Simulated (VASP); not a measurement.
Calculation: PBE GGA, VASP's PBE PAW potentials (set 64) (plane waves; VASP 6.6.1).

VASP input:

### INCAR
```
# general
SYSTEM  = Ba
PREC    = Accurate
ENCUT   = 300
LREAL   = F
LASPH   = T

# electronic loop
EDIFF   = 1E-6   # SCF stop (eV)
NELM    = 100   # most electronic steps
ALGO    = Normal
LMAXMIX = 4   # l cut-off of mixed one-centre charges

# smearing
ISMEAR  = -1   # Fermi-Dirac
SIGMA   = 0.05   # width (eV)

# functional
GGA     = PE   # PBE

# ions
ISIF    = 2   # forces and stress, cell fixed

# output
LWAVE   = F
LCHARG  = F
```

File KPOINTS:
```
K-points
0
G
  12 12 12
0 0 0
```

### POSCAR
```
Ba
1
   -2.5599490000     2.5599490000     2.5599490000
    2.5599490000    -2.5599490000     2.5599490000
    2.5599490000     2.5599490000    -2.5599490000
Ba
1
Direct
  0.0000000000   0.0000000000   0.0000000000
```

POTCAR, in this order: Ba_sv (PBE.64 set). Program: vasp_std.

What VASP printed:

**OUTCAR**
```
 ion  position               nearest neighbor table
   1  0.000  0.000  0.000-
  LATTYP: Found a body centered cubic cell.
 ALAT       =     5.1198980000
 Subroutine PRICEL returns:
 Original cell was already a primitive cell.
 Subroutine GETGRP returns: Found 48 space group operations
The static configuration has the point symmetry O_h .
The dynamic configuration has the point symmetry O_h .
 Subroutine INISYM returns: Found 48 space group operations
 Subroutine IBZKPT returns following result:
 Found     72 irreducible k-points:

 Following reciprocal coordinates:
            Coordinates               Weight
  0.000000  0.000000  0.000000      1.000000
  0.083333  0.000000  0.000000     12.000000
  0.166667  0.000000  0.000000     12.000000
  0.250000  0.000000  0.000000     12.000000
  0.333333  0.000000  0.000000     12.000000
  0.416667  0.000000  0.000000     12.000000
  0.500000  0.000000  0.000000      6.000000
  0.083333  0.083333  0.000000     24.000000
  0.166667  0.083333 -0.000000     48.000000
  0.250000  0.083333  0.000000     48.000000
  0.333333  0.083333  0.000000     48.000000
  0.416667  0.083333  0.000000     48.000000
  0.166667  0.166667  0.000000     24.000000
  0.250000  0.166667  0.000000     48.000000
  0.333333  0.166667 -0.000000     48.000000
  0.416667  0.166667 -0.000000     24.000000
  0.250000  0.250000  0.000000     24.000000
  0.333333  0.250000 -0.000000     48.000000
  0.333333  0.333333  0.000000      8.000000
  0.083333  0.083333  0.083333      8.000000
  0.166667  0.083333  0.083333     24.000000
  0.250000  0.083333  0.083333     24.000000
  0.333333  0.083333  0.083333     24.000000
  0.416667  0.083333  0.083333     12.000000
 -0.083333  0.083333  0.083333      6.000000
...
```

OSZICAR:
```
       N       E                     dE             d eps       ncg     rms          rms(c)
DAV:   1     0.427549829594E+02    0.42755E+02   -0.32802E+03  1296   0.584E+02
DAV:   2    -0.310224312959E+00   -0.43065E+02   -0.42586E+02  1511   0.133E+02
DAV:   3    -0.188102233349E+01   -0.15708E+01   -0.15595E+01  1772   0.270E+01
DAV:   4    -0.190606878247E+01   -0.25046E-01   -0.25008E-01  1978   0.310E+00
DAV:   5    -0.190640896816E+01   -0.34019E-03   -0.34010E-03  1892   0.216E-01    0.154E+00
DAV:   6    -0.190712314483E+01   -0.71418E-03   -0.24131E-03  1815   0.544E-01    0.921E-01
DAV:   7    -0.190824808071E+01   -0.11249E-02   -0.54002E-03  1437   0.830E-01    0.393E-02
DAV:   8    -0.190839486505E+01   -0.14678E-03   -0.31993E-04  2067   0.117E-01    0.263E-02
DAV:   9    -0.190840494546E+01   -0.10080E-04   -0.68006E-06  1703   0.256E-02    0.843E-03
DAV:  10    -0.190840817220E+01   -0.32267E-05   -0.69258E-06  1708   0.188E-02    0.949E-04
DAV:  11    -0.190840777962E+01    0.39258E-06   -0.19807E-07   914   0.393E-03
   1 F= -.19084078E+01 E0= -.19032451E+01  d E =-.103254E-01
```

### OUTCAR
```
------------------------ aborting loop because EDIFF is reached ----------------------------------------
  FORCE on cell =-STRESS in cart. coord.  units (eV):
  Direction    XX          YY          ZZ          XY          YZ          ZX
  --------------------------------------------------------------------------------------
  Total       -0.1835965     -0.1835965     -0.1835965      0.0000000      0.0000000     -0.0000000
  in kB       -4.3834997     -4.3834997     -4.3834997      0.0000000      0.0000000     -0.0000000
  external PRESSURE =      -4.3834997 kB  Pullay stress =       0.0000000 kB
  volume of cell :       67.10
      direct lattice vectors                 reciprocal lattice vectors
    -2.559949000  2.559949000  2.559949000     0.000000000  0.195316391  0.195316391
     2.559949000 -2.559949000  2.559949000     0.195316391  0.000000000  0.195316391
     2.559949000  2.559949000 -2.559949000     0.195316391  0.195316391  0.000000000
 POSITION                                       TOTAL-FORCE (eV/Angst)
 -----------------------------------------------------------------------------------
      0.00000      0.00000      0.00000         0.000000     -0.000000      0.000000
 -----------------------------------------------------------------------------------
    total drift:                                0.000000     -0.000000     -0.000000
  FREE ENERGIE OF THE ION-ELECTRON SYSTEM (eV)
  ---------------------------------------------------
  free  energy   TOTEN  =        -1.9084077796 eV

  energy  without entropy=       -1.8980824036  energy(sigma->0) =       -1.90324509
```
(Selected blocks of OUTCAR.)

The structure is a typed Ba crystal. The cell was not relaxed at this level.
